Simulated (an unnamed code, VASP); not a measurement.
# Mo2N in two plane-wave programs, part 2 of 2

Aim: how closely do two programs agree when they are given the same cell, functional and k mesh? The structure shown is the end of the unnamed-code relaxation below.

VASP 6.6.1 and the unnamed code.

So far: The structure; the unnamed code: relaxation, LDA; VASP: single point, LDA, pair 1.

## 4. Side by side

Known differences besides the potentials themselves: the unnamed code cuts the interaction across the vacuum, VASP repeats the sheet with a dipole correction (LDIPOL); the cutoff is 420 eV in the unnamed code and 520 eV in VASP; VASP's log shows a relativistic correction to its local exchange, the unnamed code's none. Total energies have different zeros and are not compared.

Forces (eV/Å; atoms numbered as in POSCAR):

```
atom      unnamed x, y, z          VASP x, y, z
  N1  0.000, 0.000, 0.000   0.000, 0.000, 0.000
 Mo2  0.000, 0.000, 0.000   0.000, 0.000, 0.066
 Mo3  0.000, 0.000, 0.000  0.000, 0.000, -0.066
```

The forces differ by 31 meV/Å r.m.s., where the r.m.s. force is 0.000 eV/Å in the unnamed code and 0.031 eV/Å in VASP: the atoms lie near their places of rest in the unnamed code, so a percentage would say little (all taken over all components). Where the cell holds vacuum, a pressure given here is an average over it and none of the material.

## 5. The unnamed code: relaxation, LDA

This run makes the geometry at which the two programs are then compared.

The structure compared here is the end of the unnamed-code relaxation.

The input, input.yaml:

```yaml
crystal:
  lattice:
    - [2.95, 0.0, 0.0]
    - [-1.475, 2.55477, 0.0]
    - [0.0, 0.0, 20.0]
  atoms:
    - { symbol: "N", position: [0.0, 0.0, 0.5] }
    - { symbol: Mo, position: [0.333333, 0.666667, 0.56] }
    - { symbol: Mo, position: [0.666667, 0.333333, 0.44] }
  periodic: [true, true, false]
kpoints:
  mp_grid: { grid: [18, 18, 1] }
hamiltonian:
  xc: lda
scf:
  occupations: { method: gaussian, width: 0.1 }
output:
  forces: true
  stress: true
  eigenvalues: true
  write_density: true
  write_potential: true
  elf: true
  volumetric_format: npy
relax:
  adjacent_minimum: "off"
  f_tol: 0.005
  max_steps: 80
  cell: { stress_2d_tol: 0.02 }
```

Launch:

```
$ dft run input.yaml --threads 8 --pin off --max-ram 14336MiB --backend cpu --events-out ev --progress --plain --runs-dir out
```

Numbers of over 12 decimals in the logs are rounded to 6 here.

Output:

```text
[...]
--- Band table (eV; the first three rows and the last of 37) ---
[...]
--- Relaxed structure (9 steps of the walk, 9 accepted, 2 SCFs on fresh bases) ---
[...]
cell:  # Å, volume = 188.5068 Å³
    - [2.758768, 0, 0]
    - [-1.379384, 2.389163, 0]
    - [0, 0, 28.6]
  atoms:
    - { symbol: N, position: [0, 0, 0.349650] }
    - { symbol: Mo, position: [0.333333, 0.666667, 0.397554] }
    - { symbol: Mo, position: [0.666667, 0.333333, 0.301746] }
[key lines of the parts left out:]
SCF converged after 6 iterations
Free energy (F): -10057.570957 eV
Fermi energy:    -5.362922 eV
P = ½ c Tr σ = 0.0010 N/m
```

Run time: 18 s. Hardware: 8 threads of Arm Neoverse V2, shared host.

## 6. VASP: single point, LDA, pair 2

The same cell, functional (in two slightly different forms), mesh and smearing now go to VASP, with its own data sets.

The input, INCAR:

```
SYSTEM = Mo2N
PREC = Accurate
ENCUT = 520
EDIFF = 1E-06
NELM = 120
ISMEAR = 0
SIGMA = 0.1
LREAL = .FALSE.
ALGO = Normal
GGA = PW92
NBANDS = 22
LASPH = .TRUE.
LORBIT = 11
LWAVE = .FALSE.
LCHARG = .FALSE.
ISIF = 2
LDIPOL = .TRUE.
IDIPOL = 3
DIPOL = 0.5 0.5 0.35
LVHAR = .TRUE.
GGA_COMPAT = .FALSE.
NELMDL = -8
KPAR = 2
```

The input, POSCAR:

```
Mo2N
1.0
    2.7587677785      0.0000000000      0.0000000000
   -1.3793838892      2.3891629793      0.0000000000
    0.0000000000      0.0000000000     28.6000000000
N Mo
1 2
Direct
    0.0000000000      0.0000000000      0.3496503497
    0.3333333333      0.6666666667      0.3975544587
    0.6666666667      0.3333333333      0.3017462406
```

The input, KPOINTS:

```
Automatic mesh
0
Gamma
18 18 1
0 0 0
```

Potentials, in the order of the species: N and Mo_sv (LDA family, release 64).

Launch:

```
$ mpirun -np 2 vasp_std
```

Output:

```text
[banner, memory and clock lines left out]
running    2 mpi-ranks, on    1 nodes
[...]
[... a notice as in an earlier step ...]

 LDA part: xc-table for (Slater(with rela. corr.)+PW92), standard interpolation
 POSCAR, INCAR and KPOINTS ok, starting setup
[...]
entering main loop
       N       E                     dE             d eps       ncg     rms          rms(c)
DAV:   1     0.300673996735E+03    0.30067E+03   -0.19008E+04  2204   0.121E+03
DAV:   2    -0.161234545311E+02   -0.31680E+03   -0.30592E+03  1954   0.359E+02
DAV:   3    -0.347183060738E+02   -0.18595E+02   -0.17725E+02  2072   0.768E+01
DAV:   4    -0.352601026507E+02   -0.54180E+00   -0.53545E+00  1952   0.115E+01
[...]
DAV:  23    -0.313789036446E+02   -0.47719E-05   -0.15339E-07  1080   0.104E-03    0.158E-04
DAV:  24    -0.313789062164E+02   -0.25717E-05   -0.90959E-08  1046   0.539E-04    0.239E-04
DAV:  25    -0.313789069277E+02   -0.71135E-06   -0.25133E-08   940   0.387E-04
   1 F= -.31378907E+02 E0= -.31372477E+02  d E =-.128606E-01
```

From OUTCAR (step 6):

```text
  Total        0.2461066      0.2461066      0.1470947      0.0000000      0.0000000      0.0000000
  in kB        2.0917361      2.0917361      1.2502030      0.0000000      0.0000000      0.0000000
  external PRESSURE =       1.8112251 kB  Pullay stress =       0.0000000 kB

 POSITION                                       TOTAL-FORCE (eV/Angst)
 -----------------------------------------------------------------------------------
      0.00000      0.00000     10.00000         0.000000     -0.000000     -0.000000
     -0.00000      1.59278     11.37006        -0.000000      0.000000      0.066095
      1.37938      0.79639      8.62994         0.000000     -0.000000     -0.066095
 -----------------------------------------------------------------------------------
    total drift:                                0.000000     -0.000000      0.000054

  FREE ENERGIE OF THE ION-ELECTRON SYSTEM (eV)
  ---------------------------------------------------
  free  energy   TOTEN  =       -31.3789069277 eV

  energy  without entropy=      -31.3660463045  energy(sigma->0) =      -31.37247662

[... 1 part as in an earlier step ...]

[... 2 further parts left out ...]
[key lines of the parts left out:]
E-fermi :  -1.8512
```

The run ends at a pressure of 0.18 GPa, with forces up to 0.066 eV/Å.

## 7. Differences

What differs besides the data sets and the points named for the pairs above, as far as they apply: the unnamed code takes its cutoff from its data sets, VASP runs at 520 eV. Total energies have different zeros and are not compared.

Forces (eV/Å; atoms numbered as in POSCAR):

```
atom      unnamed x, y, z          VASP x, y, z
  N1  0.000, 0.000, 0.000   0.000, 0.000, 0.000
 Mo2  0.000, 0.000, 0.000   0.000, 0.000, 0.066
 Mo3  0.000, 0.000, 0.000  0.000, 0.000, -0.066
```

The forces differ by 31 meV/Å r.m.s., where the r.m.s. force is 0.000 eV/Å in the unnamed code and 0.031 eV/Å in VASP: the atoms lie near their places of rest in the unnamed code, so a percentage would say little (all taken over all components). Where the cell holds vacuum, a pressure given here is an average over it and none of the material.

## 8. Summary of results

```
r.m.s. force difference (single point, LDA, pair 1) : 31 meV/Å
r.m.s. force difference (single point, LDA, pair 2) : 31 meV/Å
```

In words: The r.m.s. force difference is 31 meV/Å (single point, LDA, pair 2), beyond the 12 meV/Å picked in this series as the mark of a large difference. What causes the difference of the single point, LDA, pair 1 pair stays open here. What causes the difference of the single point, LDA, pair 2 pair stays open here. How closely two codes agree says nothing of how well the functional describes the real material.

[Lines on the potential files, build, host, timing and source positions are cut from VASP's logs without a mark.]

[Logs are printed without paths, hosts, clocks, repeated set-up lines and the standing remarks that a program may print on its own settings, such as how far it seeks lower states.]

[Hosts, paths, dates, database ids (printed as entryN), source tags and the programs' standing remarks are cut or masked in the printed files.]

[VASP runs that did not converge can be left out without a line of their own.]
